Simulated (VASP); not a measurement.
Consider the following.

```
CELL_PARAMETERS angstrom
      2.82975     0.00000     0.00000
     -1.41487     2.45063     0.00000
      0.00000     0.00000     4.59660
ATOMIC_POSITIONS crystal
  Al 0.66667 0.33333 0.75000
  Al 0.33333 0.66667 0.25000
```

These are r2SCAN meta-GGA, VASP's PBE PAW potentials (set 64) (plane waves; VASP) values and carry that method's errors. Run with 400 eV cut-off, 17×17×9 Γ-centred mesh, tetrahedra with Blöchl corrections, potentials Al.

Question: Tabulate the total density of states (states/eV per cell) against energy (eV; zero at the valence-band maximum or, without a gap, the Fermi level).

Answer: 
```
E (eV) | DOS (states/eV)
    -9.98 | ######### 0.28
    -9.86 | ########## 0.29
    -9.62 | ########### 0.33
    -9.50 | ########### 0.33
    -9.26 | ############ 0.35
    -9.14 | ############ 0.36
    -8.90 | ############# 0.38
    -8.78 | ############# 0.38
    -8.66 | ############# 0.39
    -8.42 | ############## 0.40
    -8.30 | ############## 0.41
    -8.06 | ############## 0.42
    -7.94 | ############### 0.43
    -7.82 | ############### 0.44
    -7.58 | ############### 0.45
    -7.46 | ############### 0.46
    -7.22 | ################ 0.47
    -7.10 | ################ 0.48
    -6.86 | ################# 0.49
    -6.74 | ################# 0.50
    -6.62 | ################# 0.51
    -6.38 | ################## 0.53
    -6.26 | ################## 0.54
    -6.02 | ################### 0.57
    -5.90 | ################### 0.57
    -5.78 | ################### 0.56
    -5.54 | ################## 0.54
    -5.42 | ################### 0.56
    -5.18 | #################### 0.59
    -5.06 | #################### 0.60
    -4.82 | ###################### 0.65
    -4.70 | ###################### 0.67
    -4.58 | ####################### 0.67
    -4.34 | ####################### 0.69
    -4.22 | ######################## 0.71
    -3.98 | ###################### 0.65
    -3.86 | #################### 0.59
    -3.74 | ################### 0.56
    -3.50 | ################### 0.57
    -3.38 | ################### 0.55
    -3.14 | ################# 0.52
    -3.02 | ################# 0.52
    -2.78 | ################# 0.50
    -2.66 | ################### 0.56
    -2.54 | #################### 0.59
    -2.30 | ##################### 0.62
    -2.18 | ######################## 0.72
    -1.94 | ######################## 0.73
    -1.82 | ######################### 0.75
    -1.70 | ############################ 0.82
    -1.46 | ########################### 0.80
    -1.34 | ########################## 0.78
    -1.10 | ########################## 0.76
    -0.98 | ######################## 0.70
    -0.74 | ##################### 0.63
    -0.62 | ##################### 0.64
    -0.50 | ####################### 0.68
    -0.26 | ######################## 0.73
    -0.14 | ########################## 0.76
     0.10 | ########################### 0.80
     0.22 | ########################### 0.82
     0.34 | ############################ 0.83
     0.58 | ############################# 0.85
     0.70 | ############################# 0.86
     0.94 | ############################ 0.82
     1.06 | ########################## 0.77
     1.30 | ######################## 0.71
     1.42 | ######################### 0.76
     1.54 | ############################ 0.83
     1.78 | ############################## 0.89
     1.90 | ############################# 0.88
     2.14 | ############################ 0.82
     2.26 | ########################### 0.81
     2.38 | ########################### 0.81
     2.62 | ########################### 0.79
     2.74 | ############################# 0.85
     2.98 | ############################ 0.85
     3.10 | ############################# 0.87
     3.34 | ############################## 0.89
     3.46 | ############################# 0.86
```
Within 2 eV below the Fermi level the largest weight inside VASP's projection spheres is Al p, then Al s.

The structure comes from a computed database's Al entry (P6_3/mmc); how it stands against other phases isn't given here. It was relaxed first.
